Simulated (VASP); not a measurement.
Calculation: PBE GGA, VASP's PBE PAW potentials (set 64) (plane waves; VASP).

A VASP calculation is set up with these files.

File POSCAR:
```
C(100) slab
1
    2.5266662624     0.0000000000     0.0000000000
    0.0000000000     2.5266662624    -0.0000000000
   -0.0000000000    -0.0000000000    29.3192459781
C
16
Direct
  0.2500000000   0.5000000000   0.2714870000
  0.2500000000   0.0000000000   0.3019550000
  0.7500000000   0.0000000000   0.3324240000
  0.7500000000   0.5000000000   0.3628920000
  0.2500000000   0.5000000000   0.3933600000
  0.2500000000   0.0000000000   0.4238290000
  0.7500000000   0.0000000000   0.4542970000
  0.7500000000   0.5000000000   0.4847660000
  0.2500000000   0.5000000000   0.5152340000
  0.2500000000   0.0000000000   0.5457030000
  0.7500000000   0.0000000000   0.5761710000
  0.7500000000   0.5000000000   0.6066400000
  0.2500000000   0.5000000000   0.6371080000
  0.2500000000   0.0000000000   0.6675760000
  0.7500000000   0.0000000000   0.6980450000
  0.7500000000   0.5000000000   0.7285130000
```

### INCAR
```
SYSTEM = C(100) slab
PREC = Normal; ENCUT = 450; LREAL = .False.
LASPH = .True.
EDIFF = 1E-5; NELM = 100; NELMIN = 4
ALGO = Normal
ISMEAR = 1; SIGMA = 0.1
GGA = PE
IBRION = 2; NSW = 50; ISIF = 2
EDIFFG = -0.03
LWAVE = .True.; LCHARG = .False.
DIPOL = 0.5 0.5 0.5
LDIPOL = .True.; IDIPOL = 3
```

**KPOINTS**
```
K-points
0
Gamma
 11 11 1
```

POTCAR, in this order: C (PBE.64 set). Program: vasp_std.

### Question
What does the run give for the energy per atom (σ→0), band gap (on the k-mesh)?

### Answer

```json
{
 "energy per atom (σ→0)": "-8.674 eV/atom",
 "band gap (on the k-mesh)": "none (metal, semimetal or under 0.01 eV)"
}
```

File OSZICAR:
```
...
DAV:   4    -0.138786985603E+03    0.58810E-06   -0.26037E-05  2889   0.300E-02
  10 F= -.13878699E+03 E0= -.13878647E+03  d E =-.956619E-04
       N       E                     dE             d eps       ncg     rms          rms(c)
DAV:   1    -0.138787025091E+03   -0.38901E-04   -0.76768E-03  3012   0.485E-01    0.140E-02
DAV:   2    -0.138787038080E+03   -0.12989E-04   -0.15017E-04  4048   0.618E-02    0.111E-02
DAV:   3    -0.138787036594E+03    0.14860E-05   -0.29005E-06  2228   0.129E-02    0.723E-03
DAV:   4    -0.138787036196E+03    0.39879E-06   -0.50505E-06  2055   0.141E-02
  11 F= -.13878704E+03 E0= -.13878652E+03  d E =-.146255E-03
```

The cell is a thin slab with vacuum, built from C (diamond): (100) face. The surface is bare and unreconstructed: the 1×1 cell can't form the dimer rows (2×1) of the real clean surface, and the run has no spin polarization. The missing gap belongs to this held structure, not to the reconstructed surface, which is semiconducting.
